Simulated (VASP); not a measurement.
Ti2Sn:

```xyz
3
Lattice="5.1191 0.0000 0.0000 -2.5595 4.4332 0.0000 0.0000 0.0000 3.2034" Properties=species:S:1:pos:R:3 pbc="T T T"
Ti    2.5595    1.4777    1.6017
Ti    0.0000    2.9555    1.6017
Sn    0.0000    0.0000    0.0000
```

The cell was built by a generator and needn't be a form met in nature.

* Program: VASP 6.6.1
* Task: relaxation of cell and atoms
* Functional: PBE
* Potentials or basis: VASP PAW PBE potentials, release 64 (Ti_sv, Sn_d)
* Cutoff: 520 eV
* k mesh: 5 × 5 × 6
* Occupations: gaussian, width 0.15 eV
* Spin: no spin polarisation

At the start: pressure -14.2 GPa; volume 24.23 Å³/atom.

Q: How do energy, volume and symmetry change on relaxing?

A: Over 5 steps the energy falls by 373.9 meV/atom and the volume is 18.31 Å³/atom (-24.4 %); space group P6/mmm (No. 191, to 0.05 Å).

Step by step:
```
step  energy change (eV)  largest force (eV/Å)  pressure (GPa)  volume (Å³)
   1              0.0000                0.0000          -14.23        72.70
   2             -1.0743                0.0000            5.27        52.32
   3             -1.1202                0.0000            0.76        54.62
   4             -1.1213                0.0000           -0.43        55.25
   5             -1.1216                0.0000            0.10        54.94
```

Final structure:
```
Ti Sn
1.0
     4.66122    0.00000    0.00000
    -2.33061    4.03674    0.00000
     0.00000    0.00000    2.91957
Ti Sn
2 1
Direct
  0.66667 0.33333 0.50000
  0.33333 0.66667 0.50000
  0.00000 0.00000 0.00000
```

Caveat: the volume moved by over 15 % at a fixed basis, so the end points are rough.

Cost: the PBE cell relaxation behind this (3 atoms in its input) needed 50 s of wall time on 2 MPI ranks of Intel Xeon Platinum 8488C (Sapphire Rapids). Launch command: `mpirun -np 2 vasp_std > vasp.out`. The host was shared with other jobs.
